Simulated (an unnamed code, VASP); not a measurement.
# CdF2: VASP beside the unnamed code, part 3 of 3

One calculation is typed for both programs; each brings its own data sets. How far apart do they land? The cell is taken from a series of runs on this material, whose earlier steps may have relaxed, scaled, displaced or heated it; both programs get it as it stands.

VASP 6.6.1 and the unnamed code.

So far: Starting point; the unnamed code: zone-centre phonons, PBE, pair 1; VASP: zone-centre phonons, PBE, pair 1; Side by side.

## 5. The unnamed code: zone-centre phonons, PBE, pair 2

Level of this step: the unnamed code beside VASP: Kohn-Sham DFT, plane waves, PBE (unnamed code).

Second derivatives magnify differences that forces hide, and they need a tight electronic threshold.

The cell is taken from a series of runs on this material, whose earlier steps may have relaxed, scaled, displaced or heated it; both programs get it as it stands.

The input, input.yaml:

```yaml
crystal:
  lattice:
    - [3.6603448173, 0.0, 0.0]
    - [-1.8301724087, 3.1699515984, 0.0]
    - [0.0, 0.0, 27.6]
  atoms:
    - { symbol: Cd, position: [0.0, 0.0, 0.3623188406] }
    - { symbol: F, position: [0.3333333333, 0.6666666667, 0.3959252212] }
    - { symbol: F, position: [0.6666666667, 0.3333333333, 0.32871246] }
  periodic: [true, true, false]
kpoints:
  mp_grid: { grid: [9, 9, 1] }
hamiltonian:
  xc: pbe
  pseudopotentials: { kind: paw, paw: { folder: soft_1 } }
scf:
  occupations: { method: fixed }
output:
  eigenvalues: true
phonons:
  method: dfpt
```

Run with:

```
$ dft run input.yaml --threads 4 --pin off --max-ram 16384MiB --backend cpu --events-out ev --progress --plain --runs-dir out
```

Numbers of over 12 decimals in the logs are rounded to 6 here.

Log:

```text
[...]
Crystal: 3 atoms, lattice volume = 320.246 Å³
Basis set: ecut = 420 eV, 6213 PW (Γ), exchange–correlation on 50×50×384 points (8 copies of the dense FFT grid, shifted against one another)
Bands: 21, of which v1, the nominal top of the filled ones, is band 17 counted from 1 (16 counted from 0)
Symmetry: 12 space group operations
[...]
k-point 24: bands = [... 13 lower, -10.0823, -9.4167, -8.9133, -8.7626, -2.1395, 0.5621 (0.5621°), 1.5939, 2.3987]
  ° read free of the cell's end (the report's vacuum.weakly_bound_levels)
[...]
ASR residual: 1.341e-4 → 0.000e0 eV/Å²; symmetrization residual: 1.460e-5 eV/Å²
[...]
ASR residual per site (eV/Å²): 9.10e-5 1.32e-4 1.34e-4
  Γ frequencies (cm⁻¹): 0.00 0.00 0.00 223.16 223.16 228.77 228.77 269.68 282.16
[...]
[key lines of the parts left out:]
SCF converged after 10 iterations
Free energy (F): -9871.999387 eV
Fermi energy:    -8.604969 eV
```

Wall time 27 s (4 threads of Arm Neoverse V2, shared host); peak memory 0.98 GiB.

## 6. VASP: zone-centre phonons, PBE, pair 2

The same cell, functional and mesh now go to VASP, with its own data sets.

The input, INCAR:

```
SYSTEM = CdF2
PREC = Accurate
ENCUT = 600
EDIFF = 1E-08
NELM = 120
ISMEAR = 0
SIGMA = 0.01
LREAL = .FALSE.
ALGO = Normal
GGA = PE
NBANDS = 19
LORBIT = 11
LWAVE = .FALSE.
LCHARG = .FALSE.
ISIF = 2
IBRION = 8
LASPH = .TRUE.
GGA_COMPAT = .FALSE.
EFERMI = MIDGAP
NELMDL = -8
KPAR = 2
```

The input, POSCAR:

```
CdF2
1.0
    3.6603448173      0.0000000000      0.0000000000
   -1.8301724087      3.1699515984      0.0000000000
    0.0000000000      0.0000000000     27.6000000000
Cd F
1 2
Direct
    0.0000000000      0.0000000000      0.3623188406
    0.3333333333      0.6666666667      0.3959252212
    0.6666666667      0.3333333333      0.3287124600
```

The input, KPOINTS:

```
Automatic mesh
0
Gamma
9 9 1
0 0 0
```

Potentials, in the order of the species: Cd and F (PBE family, release 64).

Run with:

```
$ mpirun -np 2 vasp_std
```

Log:

```text
[... set-up lines as in an earlier step ...]
 entering main loop
       N       E                     dE             d eps       ncg     rms          rms(c)
DAV:   1     0.272732889137E+03    0.27273E+03   -0.10235E+04   464   0.112E+03
DAV:   2     0.226197307792E+02   -0.25011E+03   -0.24096E+03   668   0.267E+02
DAV:   3    -0.121157816716E+02   -0.34736E+02   -0.34663E+02   513   0.119E+02
DAV:   4    -0.126628070708E+02   -0.54703E+00   -0.54672E+00   533   0.174E+01
[...]
DAV:  28    -0.106545446887E+02   -0.10348E-07    0.11262E-10   435   0.523E-05    0.119E-05
DAV:  29    -0.106545446992E+02   -0.10491E-07    0.13512E-10   405   0.328E-05    0.532E-06
DAV:  30    -0.106545447031E+02   -0.39704E-08    0.15519E-10   413   0.156E-05
   1 F= -.10654545E+02 E0= -.10654545E+02  d E =0.000000E+00
 Linear response reoptimize wavefunctions to high precision
DAV:   1    -0.106545447035E+02   -0.30695E-09    0.17511E-10   392   0.117E-05
DAV:   2    -0.106545447035E+02   -0.69122E-10    0.18561E-10   422   0.183E-06
 Linear response DOF=           4
 Linear response progress:
[...]
RMM:  10    -0.531266002684E+00   -0.80200E-07   -0.37648E-08  2740   0.536E-05    0.263E-06
RMM:  11    -0.531265988967E+00    0.13717E-07   -0.13293E-08  2784   0.153E-05    0.160E-06
RMM:  12    -0.531265995699E+00   -0.67326E-08    0.25744E-09  2625   0.133E-05    0.341E-07
 first order change of Fermi-energy  -0.97852E-04
 force on displaced ion       2 direction 1 :  -3.407  -0.000  -0.000
 Linear response progress:
  Degree of freedom:   4/  4
       N       E                     dE             d eps       ncg     rms          rms(c)
RMM:   1    -0.563221891437E+00   -0.56322E+00    0.60474E-01   895   0.454E+00
RMM:   2    -0.558845788392E+00    0.43761E-02   -0.83558E-03   708   0.676E-01    0.147E-01
RMM:   3    -0.559779505736E+00   -0.93372E-03   -0.62033E-04   801   0.164E-01    0.823E-02
RMM:   4    -0.560691849303E+00   -0.91234E-03   -0.21073E-04   762   0.899E-02    0.160E-02
[...]
RMM:  17    -0.560619759731E+00    0.35170E-07   -0.14539E-08   897   0.127E-04    0.402E-06
RMM:  18    -0.560619693342E+00    0.66390E-07   -0.18891E-08   883   0.552E-05    0.388E-06
RMM:  19    -0.560619701307E+00   -0.79652E-08   -0.13029E-08   876   0.465E-05    0.132E-06
 first order change of Fermi-energy  -0.19537E+01
 force on displaced ion       2 direction 3 :  -0.000   0.000  -4.670
 Linear response finished
```

From OUTCAR (step 6):

```text
  Total       -1.0327958     -1.0327958     -0.0250960      0.0000000      0.0000000      0.0000000
  in kB       -5.1670343     -5.1670343     -0.1255540      0.0000000      0.0000000      0.0000000
  external PRESSURE =      -3.4865409 kB  Pullay stress =       0.0000000 kB

 POSITION                                       TOTAL-FORCE (eV/Angst)
 -----------------------------------------------------------------------------------
      0.00000      0.00000     10.00000        -0.000000      0.000000      0.000000
     -0.00000      2.11330     10.92754         0.000000     -0.000000      0.050374
      1.83017      1.05665      9.07246        -0.000000      0.000000     -0.050374
 -----------------------------------------------------------------------------------
    total drift:                                0.000000      0.000000     -0.000171

[... 2 further parts left out ...]
```

## 7. Differences

What differs besides the data sets and the points named for the pairs above, as far as they apply: the data sets hold 34 valence electrons in the unnamed code (on its PAW soft_1 files) and 26 in VASP. Total energies have different zeros and are not compared.

Both answers:

| quantity | unnamed code | VASP | difference |
| --- | --- | --- | --- |
| optical mode 1 to 2 (cm⁻¹) | 223.2 | 231.7 | -3.67 % |
| optical mode 3 to 4 (cm⁻¹) | 228.8 | 242.6 | -5.68 % |
| optical mode 5 (cm⁻¹) | 269.7 | 273.8 | -1.51 % |
| optical mode 6 (cm⁻¹) | 282.2 | 279.9 | +0.80 % |

Modes are paired by rising frequency, not by their patterns, so a pair may set unlike modes beside each other; they are those without the splitting of longitudinal modes. Where the cell holds vacuum, a pressure given here is an average over it and none of the material.

## 8. VASP: zone-centre phonons, PBE, pair 3

Second derivatives magnify differences that forces hide, and they need a tight electronic threshold.

INCAR is that of step 6.

The input, POSCAR:

```
CdF2
1.0
    3.6958821456      0.0000000000      0.0000000000
   -1.8479410728      3.2007278275      0.0000000000
    0.0000000000      0.0000000000     27.6000000000
Cd F
1 2
Direct
    0.0000000000      0.0000000000      0.3623188406
    0.3333333333      0.6666666667      0.3951449854
    0.6666666667      0.3333333333      0.3294926958
```

KPOINTS is that of step 6.

Run with:

```
$ mpirun -np 2 vasp_std
```

Log:

```text
[... set-up lines as in an earlier step ...]
 entering main loop
       N       E                     dE             d eps       ncg     rms          rms(c)
DAV:   1     0.255872378644E+03    0.25587E+03   -0.10260E+04   488   0.110E+03
DAV:   2     0.191154063839E+02   -0.23676E+03   -0.22864E+03   668   0.265E+02
DAV:   3    -0.122125785312E+02   -0.31328E+02   -0.31270E+02   510   0.113E+02
DAV:   4    -0.126801522105E+02   -0.46757E+00   -0.46733E+00   538   0.160E+01
[...]
DAV:  26    -0.106309060257E+02   -0.10783E-07    0.42983E-11   455   0.825E-05    0.326E-05
DAV:  27    -0.106309060512E+02   -0.25461E-07   -0.73641E-11   405   0.906E-05    0.193E-05
DAV:  28    -0.106309060556E+02   -0.44615E-08    0.13670E-10   440   0.356E-05
   1 F= -.10630906E+02 E0= -.10630906E+02  d E =0.000000E+00
 Linear response reoptimize wavefunctions to high precision
DAV:   1    -0.106309060654E+02   -0.98066E-08    0.15987E-10   389   0.277E-05
DAV:   2    -0.106309060656E+02   -0.19827E-09    0.16935E-10   432   0.411E-06
[...]
RMM:   9    -0.531378802999E+00    0.26463E-07   -0.19411E-08  2858   0.851E-05    0.258E-05
RMM:  10    -0.531378877176E+00   -0.74177E-07   -0.30673E-08  2757   0.561E-05    0.296E-06
RMM:  11    -0.531378870593E+00    0.65837E-08   -0.11290E-08  2756   0.136E-05    0.172E-06
 first order change of Fermi-energy  -0.95540E-04
 force on displaced ion       2 direction 1 :  -3.260  -0.000  -0.000
 Linear response progress:
  Degree of freedom:   4/  4
       N       E                     dE             d eps       ncg     rms          rms(c)
RMM:   1    -0.562781568296E+00   -0.56278E+00    0.59874E-01   895   0.451E+00
RMM:   2    -0.558163456340E+00    0.46181E-02   -0.85740E-03   705   0.676E-01    0.141E-01
RMM:   3    -0.559100584847E+00   -0.93713E-03   -0.61640E-04   799   0.162E-01    0.789E-02
RMM:   4    -0.560003854704E+00   -0.90327E-03   -0.20320E-04   764   0.881E-02    0.160E-02
[...]
RMM:  18    -0.559948960386E+00    0.62345E-07    0.15267E-08   880   0.463E-05    0.409E-06
RMM:  19    -0.559948971938E+00   -0.11553E-07   -0.21666E-08   866   0.360E-05    0.127E-06
RMM:  20    -0.559948963591E+00    0.83475E-08   -0.11635E-08   817   0.249E-05    0.108E-06
 first order change of Fermi-energy  -0.19013E+01
 force on displaced ion       2 direction 3 :   0.000   0.000  -4.293
 Linear response finished
```

From OUTCAR (step 8):

```text
  Total       -1.4374512     -1.4374512     -0.0338467      0.0000000      0.0000000      0.0000000
  in kB       -7.0538746     -7.0538746     -0.1660928      0.0000000      0.0000000      0.0000000
  external PRESSURE =      -4.7579473 kB  Pullay stress =       0.0000000 kB

 POSITION                                       TOTAL-FORCE (eV/Angst)
 -----------------------------------------------------------------------------------
      0.00000      0.00000     10.00000        -0.000000      0.000000      0.000000
     -0.00000      2.13382     10.90600         0.000000      0.000000      0.047051
      1.84794      1.06691      9.09400        -0.000000     -0.000000     -0.047051
 -----------------------------------------------------------------------------------
    total drift:                               -0.000000      0.000000     -0.000122

[... 1 part as in an earlier step ...]

[... 1 further part left out ...]
```

## 9. The unnamed code: zone-centre phonons, PBE, pair 3

The same cell, functional and mesh now go to the unnamed code, which takes its cutoff from its data sets.

The cell is taken from a series of runs on this material, whose earlier steps may have relaxed, scaled, displaced or heated it; both programs get it as it stands.

input.yaml, the sections that differ from step 5:

```yaml
crystal:
  lattice:
    - [3.6958821456, 0.0, 0.0]
    - [-1.8479410728, 3.2007278275, 0.0]
    - [0.0, 0.0, 27.6]
  atoms:
    - { symbol: Cd, position: [0.0, 0.0, 0.3623188406] }
    - { symbol: F, position: [0.3333333333, 0.6666666667, 0.3951449854] }
    - { symbol: F, position: [0.6666666667, 0.3333333333, 0.3294926958] }
  periodic: [true, true, false]
# kpoints, hamiltonian, scf, output, phonons: as in step 5
```

Run with:

```
$ dft run input.yaml --threads 4 --pin off --max-ram 16384MiB --backend cpu --events-out ev --progress --plain --runs-dir out
```

Log:

```text
[...]
Crystal: 3 atoms, lattice volume = 326.495 Å³
Basis set: ecut = 420 eV, 6405 PW (Γ), exchange–correlation on 50×50×384 points (8 copies of the dense FFT grid, shifted against one another)
Bands: 21, of which v1, the nominal top of the filled ones, is band 17 counted from 1 (16 counted from 0)
Symmetry: 12 space group operations
[...]
k-point 24: bands = [... 13 lower, -9.9802, -9.2993, -8.8382, -8.6865, -2.1829, 0.4942 (0.4942°), 1.5611, 2.3682]
  ° read free of the cell's end (the report's vacuum.weakly_bound_levels)
[...]
ASR residual: 1.474e-5 → 0.000e0 eV/Å²; symmetrization residual: 7.411e-6 eV/Å²
[...]
ASR residual per site (eV/Å²): 1.47e-5 1.22e-5 1.47e-5
  Γ frequencies (cm⁻¹): 0.00 0.00 0.00 219.54 219.54 221.12 221.12 263.88 275.79
[...]
[key lines of the parts left out:]
SCF converged after 11 iterations
Free energy (F): -9871.972468 eV
Fermi energy:    -8.537594 eV
```

Elapsed: 26 s, on 4 threads of Arm Neoverse V2, shared host; peak memory 0.99 GiB.

## 10. Side by side

What differs besides the data sets and the points named for the pairs above, as far as they apply: the data sets hold 34 valence electrons in the unnamed code (on its PAW soft_1 files) and 26 in VASP. Total energies have different zeros and are not compared.

Compared:

| quantity | unnamed code | VASP | difference |
| --- | --- | --- | --- |
| optical mode 1 to 2 (cm⁻¹) | 219.5 | 229.5 | -4.34 % |
| optical mode 3 to 4 (cm⁻¹) | 221.1 | 233.4 | -5.25 % |
| optical mode 5 (cm⁻¹) | 263.9 | 261.0 | +1.09 % |
| optical mode 6 (cm⁻¹) | 275.8 | 271.0 | +1.76 % |

Modes are paired by rising frequency, not by their patterns, so a pair may set unlike modes beside each other; they are those without the splitting of longitudinal modes. Where the cell holds vacuum, a pressure given here is an average over it and none of the material.

## 11. Outcome

| Property | Result |
| --- | --- |
| r.m.s. difference of the optical zone-centre modes, each program's sorted by frequency (zone-centre phonons, PBE, pair 1) | 9.4 cm⁻¹ |
| difference in optical mode 4 (zone-centre phonons, PBE, pair 1) | -5.3 % |
| r.m.s. difference of the optical zone-centre modes, each program's sorted by frequency (zone-centre phonons, PBE, pair 2) | 9.5 cm⁻¹ |
| difference in optical mode 3 to 4 (zone-centre phonons, PBE, pair 2) | -5.7 % |
| r.m.s. difference of the optical zone-centre modes, each program's sorted by frequency (zone-centre phonons, PBE, pair 3) | 9.4 cm⁻¹ |
| difference in optical mode 3 to 4 (zone-centre phonons, PBE, pair 3) | -5.2 % |

In words: The r.m.s. difference of the optical zone-centre modes, each program's sorted by frequency is 9.4 cm⁻¹ (zone-centre phonons, PBE, pair 1). The data sets hold unlike numbers of valence electrons (34 in the unnamed code and 26 in VASP), so part of the differences may come from the potentials. Among the rows given in per cent, the largest difference of the zone-centre phonons, PBE, pair 1 pair is in optical mode 4, -5.3 %. What causes the difference of the zone-centre phonons, PBE, pair 1 pair stays open here. Among the rows given in per cent, the largest difference of the zone-centre phonons, PBE, pair 2 pair is in optical mode 3 to 4, -5.7 %. What causes the difference of the zone-centre phonons, PBE, pair 2 pair stays open here. Among the rows given in per cent, the largest difference of the zone-centre phonons, PBE, pair 3 pair is in optical mode 3 to 4, -5.2 %. 1 further pair of this series is not shown here. How closely two codes agree says nothing of how well the functional describes the real material.

[Lines on the potential files, build, host, timing and source positions are cut from VASP's logs without a mark.]

[Logs are printed without paths, hosts, clocks, repeated set-up lines and the standing remarks that a program may print on its own settings, such as how far it seeks lower states.]

[Hosts, paths, dates, database ids (printed as entryN), source tags and the programs' standing remarks are cut or masked in the printed files.]

[VASP runs that did not converge can be left out without a line of their own.]
